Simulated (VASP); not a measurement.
Output of a VASP run:

File OSZICAR:
```
       N       E                     dE             d eps       ncg     rms          rms(c)
DAV:   1     0.368112761926E+02    0.36811E+02   -0.57796E+03   580   0.117E+03
DAV:   2    -0.512139436104E+01   -0.41933E+02   -0.40335E+02   732   0.185E+02
DAV:   3    -0.110848425759E+02   -0.59634E+01   -0.59491E+01  1018   0.541E+01
DAV:   4    -0.113025502789E+02   -0.21771E+00   -0.21758E+00   878   0.120E+01
DAV:   5    -0.113056166863E+02   -0.30664E-02   -0.30663E-02   836   0.132E+00    0.276E+00
DAV:   6    -0.111326220798E+02    0.17299E+00   -0.30959E-01   638   0.246E+00    0.174E+00
DAV:   7    -0.111185152428E+02    0.14107E-01   -0.15351E-01   772   0.191E+00    0.729E-01
DAV:   8    -0.111259973115E+02   -0.74821E-02   -0.20719E-02   734   0.101E+00    0.199E-01
DAV:   9    -0.111261277721E+02   -0.13046E-03   -0.14456E-03   808   0.217E-01    0.937E-02
DAV:  10    -0.111264195491E+02   -0.29178E-03   -0.57261E-04   630   0.152E-01    0.374E-02
DAV:  11    -0.111264255366E+02   -0.59875E-05   -0.23345E-05   788   0.392E-02    0.953E-03
DAV:  12    -0.111264309749E+02   -0.54383E-05   -0.72120E-06   642   0.196E-02    0.413E-03
DAV:  13    -0.111264312526E+02   -0.27769E-06   -0.21736E-07   822   0.431E-03    0.121E-03
DAV:  14    -0.111264309294E+02    0.32319E-06   -0.70189E-08   576   0.239E-03    0.408E-04
DAV:  15    -0.111264309717E+02   -0.42277E-07   -0.98562E-09   328   0.115E-03
   1 F= -.11126431E+02 E0= -.11126431E+02  d E =-.192442E-25
```

### OUTCAR
```
------------------------ aborting loop because EDIFF is reached ----------------------------------------
  FORCE on cell =-STRESS in cart. coord.  units (eV):
  Direction    XX          YY          ZZ          XY          YZ          ZX
  --------------------------------------------------------------------------------------
  Total        0.3731664      0.3731664      0.3731664      0.0000000      0.0000000      0.0000000
  in kB       11.3972746     11.3972746     11.3972746      0.0000000      0.0000000      0.0000000
  external PRESSURE =      11.3972746 kB  Pullay stress =       0.0000000 kB
  volume of cell :       52.46
      direct lattice vectors                 reciprocal lattice vectors
     0.000000000  2.971169182  2.971169182    -0.168283921  0.168283921  0.168283921
     2.971169182  0.000000000  2.971169182     0.168283921 -0.168283921  0.168283921
     2.971169182  2.971169182  0.000000000     0.168283921  0.168283921 -0.168283921
 POSITION                                       TOTAL-FORCE (eV/Angst)
 -----------------------------------------------------------------------------------
      1.48558      1.48558      1.48558         0.000000      0.000000      0.000000
      4.45675      4.45675      4.45675        -0.000000     -0.000000     -0.000000
      0.00000      0.00000      0.00000         0.000000     -0.000000      0.000000
 -----------------------------------------------------------------------------------
    total drift:                                0.000000     -0.000000      0.000000
  FREE ENERGIE OF THE ION-ELECTRON SYSTEM (eV)
  ---------------------------------------------------
  free  energy   TOTEN  =       -11.1264309717 eV

  energy  without entropy=      -11.1264309717  energy(sigma->0) =      -11.12643097
```
(Selected blocks of OUTCAR.)

POSCAR:
```
Li2Se
1
    0.0000000000     2.9711691815     2.9711691815
    2.9711691815     0.0000000000     2.9711691815
    2.9711691815     2.9711691815     0.0000000000
Li Se
2 1
Direct
  0.2500000000   0.2500000000   0.2500000000
  0.7500000000   0.7500000000   0.7500000000
  1.0000000000   1.0000000000   1.0000000000
```

### Question
Reconstruct the remaining input files.

### Answer
One answer among several that fit: the input of the run itself, PBE GGA, plane waves, VASP's PBE PAW potentials (set 64).

INCAR:
```
ALGO = Normal
EDIFF = 1E-7
ENCUT = 520
GGA = PE
ISIF = 2
ISMEAR = 0
LASPH = .TRUE.
LCHARG = .FALSE.
LMAXMIX = 4
LREAL = .FALSE.
LWAVE = .FALSE.
NELM = 100
PREC = Accurate
SIGMA = 0.05
SYSTEM = Li2Se
```

**KPOINTS**
```
Automatic mesh
0
Gamma
8 8 8
0 0 0
```

POTCAR, in this order: Li_sv Se (PBE.64 set). Program: vasp_std.

The compound is Li2Se in the antifluorite structure. This cell is one point of a volume scan, at 0.97 of the reference volume.
